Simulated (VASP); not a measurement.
# Zr3Ag (Fm-3m) in VASP: single point with LDA

Aim: the single point of Zr3Ag with LDA.

All numbers are computed with VASP 6.6.1; they aren't measurements. Logs are shortened: lines on timing, memory, paths and dates and some standing lists are left out, and cuts for length are marked.

### Step 1. The cell of the first run

It takes space group Fm-3m (No. 225, cubic). Conventional cell: a = 6.784 Å, b = 6.784 Å, c = 6.784 Å, α = 90.00°, β = 90.00°, γ = 90.00°. Within 3.9 Å of Ag (site symmetry m-3m) lie 14 Zr at 2.94 to 3.39 Å. Zr (site symmetry m-3m) has 8 Zr at 2.94 Å and 6 Ag at 3.39 Å within 3.9 Å. Zr (site symmetry -43m) has 4 Ag at 2.94 Å and 10 Zr at 2.94 to 3.39 Å within 3.9 Å.

### Step 2. Single point, LDA

File INCAR:

```
SYSTEM = Zr3Ag
PREC = Accurate
ENCUT = 500
EDIFF = 1E-6
ISMEAR = 0
SIGMA = 0.05
LREAL = .FALSE.
LASPH = .TRUE.
NELM = 120
ALGO = Normal
ISIF = 2
LWAVE = .FALSE.
LCHARG = .TRUE.
GGA = CA
LELF = .TRUE.
LVHAR = .TRUE.
NBANDS = 32
GGA_COMPAT = .FALSE.
```

File KPOINTS:

```
regular mesh
0
G
  6 6 6
  0 0 0
```

File POSCAR:

```
Zr3Ag
1.0
    0.0000000000      3.3917699942      3.3917699942
    3.3917699942      0.0000000000      3.3917699942
    3.3917699942      3.3917699942      0.0000000000
Ag Zr
1 3
Direct
    0.0000000000      0.0000000000      0.0000000000
    0.5000000000      0.5000000000      0.5000000000
    0.2500000000      0.2500000000      0.2500000000
    0.7500000000      0.7500000000      0.7500000000
```

Potentials or basis: VASP PAW LDA potentials, release 64 (Ag, Zr_sv).

On the command line:

```bash
$ cat potpaw_LDA.64/Ag/POTCAR potpaw_LDA.64/Zr_sv/POTCAR > POTCAR
$ mpirun -np 1 vasp_std > vasp.out
```

OUTCAR:

```text
SYSTEM = Zr3Ag
   PREC = Accurate
   ENCUT = 500
   EDIFF = 1E-6
   ISMEAR = 0
   LREAL = .FALSE.
   LASPH = .TRUE.
   NELM = 120
   ISIF = 2
   GGA = CA

 ion  position               nearest neighbor table
   1  0.000  0.000  0.000-   4 2.94   4 2.94   4 2.94   3 2.94   4 2.94   3 2.94   3 2.94   3 2.94
                             2 3.39   2 3.39   2 3.39   2 3.39   2 3.39   2 3.39
   2  0.500  0.500  0.500-   3 2.94   3 2.94   3 2.94   3 2.94   4 2.94   4 2.94   4 2.94   4 2.94
                             1 3.39   1 3.39   1 3.39   1 3.39   1 3.39   1 3.39
   3  0.250  0.250  0.250-   1 2.94   1 2.94   1 2.94   1 2.94   2 2.94   2 2.94   2 2.94   2 2.94
                             4 3.39   4 3.39   4 3.39   4 3.39   4 3.39   4 3.39
   4  0.750  0.750  0.750-   2 2.94   2 2.94   2 2.94   1 2.94   2 2.94   1 2.94   1 2.94   1 2.94
                             3 3.39   3 3.39   3 3.39   3 3.39   3 3.39   3 3.39

  LATTYP: Found a face centered cubic cell.
 ALAT       =     6.7835399884

  Lattice vectors:

 A1 = (   0.0000000000,   3.3917699942,   3.3917699942)
 A2 = (   3.3917699942,   0.0000000000,   3.3917699942)
 A3 = (   3.3917699942,   3.3917699942,   0.0000000000)

Analysis of symmetry for initial positions (statically):
=====================================================================
 Subroutine PRICEL returns:
 Original cell was already a primitive cell.

 Routine SETGRP: Setting up the symmetry group for a
 face centered cubic supercell.

 Subroutine GETGRP returns: Found 48 space group operations
 (whereof 48 operations were pure point group operations)
 out of a pool of 48 trial point group operations.

The static configuration has the point symmetry O_h .

Analysis of symmetry for dynamics (positions and initial velocities):
=====================================================================
 Subroutine PRICEL returns:
 Original cell was already a primitive cell.

 Routine SETGRP: Setting up the symmetry group for a
 face centered cubic supercell.

 Subroutine GETGRP returns: Found 48 space group operations
 (whereof 48 operations were pure point group operations)
 out of a pool of 48 trial point group operations.

The dynamic configuration has the point symmetry O_h .

 Subroutine INISYM returns: Found 48 space group operations
 (whereof 48 operations are pure point group operations),
 and found     1 'primitive' translations

----------------------------------------------------------------------------------------

                                     Primitive cell

[... 85 lines left out ...]
   EDIFF  = 0.1E-05   stopping-criterion for ELM
   LREAL  =      F    real-space projection
   EDIFFG = 0.1E-04   stopping-criterion for IOM
   NSW    =      0    number of steps for IOM
   IBRION =     -1    ionic relax: 0-MD 1-quasi-New 2-CG
   NFREE  =      0    steps in history (QN), initial steepest desc. (CG)
   ISIF   =      2    stress and relaxation
   ISYM   =      2    0-nonsym 1-usesym 2-fastsym
   POTIM  = 0.5000    time-step for ionic-motion
   TEBEG  =    0.0;   TEEND  =   0.0 temperature during run
   PSTRESS=    0.0 pullay stress
   NELECT =      47.0000    total number of electrons
   NUPDOWN=      -1.0000    fix difference up-down
   EMIN   =  10.00;   EMAX   =-10.00  energy-range for DOS
   EFERMI =   0.00;   METHOD = LEGACY
   ISMEAR =     0;   SIGMA  =   0.05  broadening in eV -4-tet -1-fermi 0-gaus
   EFERMI_NEDOS =   21; number of points for ismear=-14 and -15
   IALGO  =     38    algorithm
   IMIX   =      4    mixing-type and parameters
     AMIX     =   0.40;   BMIX     =  1.00
     AMIX_MAG =   1.60;   BMIX_MAG =  1.00
  volume/ion in A,a.u.               =      19.51       131.66
  Fermi-wavevector in a.u.,A,eV,Ry     =   1.382519  2.612582 26.005609  1.911358
  Thomas-Fermi vector in A             =   2.507203
   LORBIT       =      0    0 simple, 1 ext, 2 COOP (PROOUT), +10 PAW based schemes
   GGA     = CA    functional components
   LHFCALC =     F    Hartree Fock is set to
   AEXX    =    0.0000 exact exchange contribution
   IVDW    =     0    specifies the selected vdW correction
   LEPSILON=     F    determine dielectric tensor
   LRPA    =     F    only Hartree local field effects (RPA)
 non-spin polarized calculation
 Gauss-broadening in eV      SIGMA  =   0.05
  energy-cutoff  :      500.00
  volume of cell :       78.04
 maximum number of plane-waves:      2006
   NGX = 17   NGY = 17   NGZ = 17

 number of electron      46.9999994 magnetization

 Free energy of the ion-electron system (eV)
  ---------------------------------------------------
  ext. energy  EPLUGINS =         0.00000000
  ---------------------------------------------------
  free energy    TOTEN  =       -31.54844039 eV

  energy without entropy =      -31.54480294  energy(sigma->0) =      -31.54662167

 E-fermi :   9.7423     XC(G=0): -12.0754

 val. band max:        9.6892337367   @ k =   0.3333   0.3333   0.0000
 cond. band min:       9.7472453740   @ k =   0.1667   0.1667   0.0000
 fundamental gap:      0.0580116373
 Fermi energy:         9.7422972085

 k-point     1 :       0.0000    0.0000    0.0000
  band No.  band energies     occupation
      1     -38.3984      2.00000
      2     -38.2660      2.00000
      3     -37.7472      2.00000
      4     -16.6931      2.00000
      5     -16.6931      2.00000
      6     -16.6931      2.00000
[... 549 lines left out ...]
     31      13.6112      0.00000
     32      13.8258      0.00000

------------------------ aborting loop because EDIFF is reached ----------------------------------------

  FORCE on cell =-STRESS in cart. coord.  units (eV):
  Direction    XX          YY          ZZ          XY          YZ          ZX
  --------------------------------------------------------------------------------------
  -------------------------------------------------------------------------------------
  Total        0.0989412      0.0989412      0.0989412      0.0000000      0.0000000      0.0000000
  in kB        2.0313213      2.0313213      2.0313213      0.0000000      0.0000000      0.0000000
  external PRESSURE =       2.0313213 kB  Pullay stress =       0.0000000 kB

 VOLUME and BASIS-vectors are now :
 -----------------------------------------------------------------------------
  energy-cutoff  :      500.00
  volume of cell :       78.04
      direct lattice vectors                 reciprocal lattice vectors
     0.000000000  3.391769994  3.391769994    -0.147415656  0.147415656  0.147415656
     3.391769994  0.000000000  3.391769994     0.147415656 -0.147415656  0.147415656
     3.391769994  3.391769994  0.000000000     0.147415656  0.147415656 -0.147415656

 POSITION                                       TOTAL-FORCE (eV/Angst)
 -----------------------------------------------------------------------------------
      0.00000      0.00000      0.00000        -0.000000      0.000000     -0.000000
      3.39177      3.39177      3.39177        -0.000000      0.000000     -0.000000
      1.69588      1.69588      1.69588         0.000000      0.000000     -0.000000
      5.08765      5.08765      5.08765        -0.000000     -0.000000      0.000000
 -----------------------------------------------------------------------------------
    total drift:                                0.000000      0.000000      0.000000

  FREE ENERGIE OF THE ION-ELECTRON SYSTEM (eV)
  ---------------------------------------------------
  free  energy   TOTEN  =       -31.5484403937 eV

  energy  without entropy=      -31.5448029386  energy(sigma->0) =      -31.54662167
```

stdout:

```text
POSCAR found type information on POSCAR AgZr
 POSCAR found :  2 types and       4 ions
 scaLAPACK will be used
 LDA part: xc-table for (Slater(with rela. corr.)+CA(PZ))
 , standard interpolation
 POSCAR, INCAR and KPOINTS ok, starting setup
 FFT: planning ... GRIDC
 FFT: planning ... GRID_SOFT
 FFT: planning ... GRID
 WAVECAR not read
 entering main loop
```

Run time: 32 s. Hardware: 1 thread of Intel Xeon 8481C, shared host; peak memory 0.19 GiB.

Results:

- Free energy: -31.5484 eV
- Pressure: 0.2 GPa
- Band gap on the k mesh: zero (an odd number of electrons rules out a gap without spin polarisation)

The gap in the log of VASP goes by the Fermi energy; the results here count the filled bands.